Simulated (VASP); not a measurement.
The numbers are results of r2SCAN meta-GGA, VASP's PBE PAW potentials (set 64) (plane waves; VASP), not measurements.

VASP input:

File KPOINTS_OPT:
```
k-points along high-symmetry lines
10
Line-mode
Reciprocal
  0.000000   0.000000   0.000000 ! GAMMA
  0.500000   0.000000   0.500000 ! X

  0.500000   0.000000   0.500000 ! X
  0.625000   0.250000   0.625000 ! U

  0.375000   0.375000   0.750000 ! K
  0.000000   0.000000   0.000000 ! GAMMA

  0.000000   0.000000   0.000000 ! GAMMA
  0.500000   0.500000   0.500000 ! L

  0.500000   0.500000   0.500000 ! L
  0.500000   0.250000   0.750000 ! W

  0.500000   0.250000   0.750000 ! W
  0.500000   0.000000   0.500000 ! X
```

KPOINTS:
```
Automatic mesh
0
Gamma
10 10 10
0 0 0
```

**INCAR**
```
SYSTEM = Be2C
PREC = Accurate
ENCUT = 520
EDIFF = 1E-7
NELM = 100
ALGO = Normal
LREAL = .FALSE.
LASPH = .TRUE.
ISMEAR = -5
METAGGA = R2SCAN
LMIXTAU = .TRUE.
LWAVE = .FALSE.
LCHARG = .FALSE.
LORBIT = 11
NEDOS = 601
ISIF = 2
```

File POSCAR:
```
Be2C
4.3281620
  0.0000000000   0.5000000073   0.5000000073
  0.5000000073   0.0000000000   0.5000000073
  0.5000000073   0.5000000073   0.0000000000
Be C
2 1
Direct
  0.2500000000   0.2500000000   0.2500000000
  0.7500000000   0.7500000000   0.7500000000
  0.0000000000   0.0000000000   0.0000000000
```

POTCAR, in this order: Be C (PBE.64 set). Program: vasp_std.

The resulting files:

**OUTCAR**
```
 ion  position               nearest neighbor table
   1  0.250  0.250  0.250-   3 1.87   3 1.87   3 1.87   3 1.87   2 2.16   2 2.16   2 2.16   2 2.16
                             2 2.16   2 2.16
   2  0.750  0.750  0.750-   3 1.87   3 1.87   3 1.87   3 1.87   1 2.16   1 2.16   1 2.16   1 2.16
                             1 2.16   1 2.16
   3  0.000  0.000  0.000-   2 1.87   2 1.87   1 1.87   1 1.87   2 1.87   1 1.87   2 1.87   1 1.87
  LATTYP: Found a face centered cubic cell.
 ALAT       =     4.3281620632
 Subroutine PRICEL returns:
 Original cell was already a primitive cell.
 Subroutine GETGRP returns: Found 48 space group operations
The static configuration has the point symmetry O_h .
The dynamic configuration has the point symmetry O_h .
 Subroutine INISYM returns: Found 48 space group operations
 Subroutine IBZKPT returns following result:
 Found     47 irreducible k-points:

 Following reciprocal coordinates:
            Coordinates               Weight
  0.000000  0.000000  0.000000      1.000000
  0.100000  0.000000  0.000000      8.000000
  0.200000  0.000000  0.000000      8.000000
  0.300000  0.000000  0.000000      8.000000
  0.400000  0.000000  0.000000      8.000000
  0.500000  0.000000  0.000000      4.000000
...
```

**OSZICAR**
```
       N       E                     dE             d eps       ncg     rms          rms(c)
DAV:   1    -0.406015964174E+00   -0.40602E+00   -0.42463E+03   752   0.951E+02
DAV:   2    -0.213705936470E+02   -0.20965E+02   -0.20360E+02  1208   0.127E+02
DAV:   3    -0.216432965515E+02   -0.27270E+00   -0.27268E+00   896   0.149E+01
DAV:   4    -0.216447455257E+02   -0.14490E-02   -0.14490E-02  1232   0.982E-01
DAV:   5    -0.216447463900E+02   -0.86435E-06   -0.86435E-06   896   0.154E-02    0.517E+00
DAV:   6    -0.193141842651E+02    0.23306E+01   -0.32043E+00   920   0.121E+01    0.288E+00
DAV:   7    -0.193292014152E+02   -0.15017E-01   -0.47459E-01   920   0.484E+00    0.860E-01
DAV:   8    -0.193066416828E+02    0.22560E-01   -0.38736E-01   840   0.538E+00    0.127E+00
DAV:   9    -0.194670701383E+02   -0.16043E+00   -0.93660E-02   784   0.315E+00    0.122E-01
DAV:  10    -0.194704020422E+02   -0.33319E-02   -0.97058E-03   800   0.904E-01    0.136E-01
DAV:  11    -0.194700603769E+02    0.34167E-03   -0.14335E-04  1032   0.124E-01    0.123E-01
DAV:  12    -0.194711294686E+02   -0.10691E-02   -0.74882E-04   768   0.302E-01    0.328E-02
DAV:  13    -0.194712564006E+02   -0.12693E-03   -0.30765E-05  1168   0.636E-02    0.290E-02
DAV:  14    -0.194712640158E+02   -0.76152E-05   -0.88309E-07   936   0.861E-03    0.299E-02
DAV:  15    -0.194712611810E+02    0.28348E-05   -0.19446E-06   920   0.146E-02    0.460E-03
DAV:  16    -0.194712573091E+02    0.38719E-05   -0.13914E-06  1088   0.907E-03    0.154E-03
DAV:  17    -0.194712591067E+02   -0.17976E-05   -0.24050E-08   440   0.205E-03    0.110E-03
DAV:  18    -0.194712576177E+02    0.14890E-05   -0.14319E-08   456   0.141E-03    0.170E-04
DAV:  19    -0.194712584522E+02   -0.83450E-06   -0.24706E-09   448   0.642E-04    0.181E-04
DAV:  20    -0.194712582124E+02    0.23977E-06   -0.76041E-10   456   0.251E-04    0.724E-05
DAV:  21    -0.194712583023E+02   -0.89895E-07   -0.85686E-10   456   0.232E-04
   1 F= -.19471258E+02 E0= -.19471258E+02  d E =0.000000E+00
       N       E                     dE             ncg
       N       E                     dE             ncg
```

File OUTCAR:
```
------------------------ aborting loop because EDIFF is reached ----------------------------------------
  FORCE on cell =-STRESS in cart. coord.  units (eV):
  Direction    XX          YY          ZZ          XY          YZ          ZX
  --------------------------------------------------------------------------------------
  Total       -0.0028729     -0.0028729     -0.0028729      0.0000000      0.0000000      0.0000000
  in kB       -0.2270845     -0.2270845     -0.2270845      0.0000000      0.0000000      0.0000000
  external PRESSURE =      -0.2270845 kB  Pullay stress =       0.0000000 kB
  volume of cell :       20.27
      direct lattice vectors                 reciprocal lattice vectors
     0.000000000  2.164081032  2.164081032    -0.231044953  0.231044953  0.231044953
     2.164081032  0.000000000  2.164081032     0.231044953 -0.231044953  0.231044953
     2.164081032  2.164081032  0.000000000     0.231044953  0.231044953 -0.231044953
 POSITION                                       TOTAL-FORCE (eV/Angst)
 -----------------------------------------------------------------------------------
      1.08204      1.08204      1.08204         0.000000      0.000000      0.000000
      3.24612      3.24612      3.24612        -0.000000     -0.000000     -0.000000
      0.00000      0.00000      0.00000        -0.000000      0.000000      0.000000
 -----------------------------------------------------------------------------------
    total drift:                               -0.000000      0.000000      0.000000
  FREE ENERGIE OF THE ION-ELECTRON SYSTEM (eV)
  ---------------------------------------------------
  free  energy   TOTEN  =       -19.4712583023 eV

  energy  without entropy=      -19.4712583023  energy(sigma->0) =      -19.47125830

 total charge

# of ion       s       p       d       tot
------------------------------------------
    1        0.425   0.827   0.000   1.253
    2        0.425   0.827   0.000   1.253
    3        0.822   1.706   0.000   2.528
--------------------------------------------------
tot          1.673   3.361   0.000   5.033
```
(Selected blocks of OUTCAR.)

The compound is Be2C in the antifluorite structure. It was relaxed first.
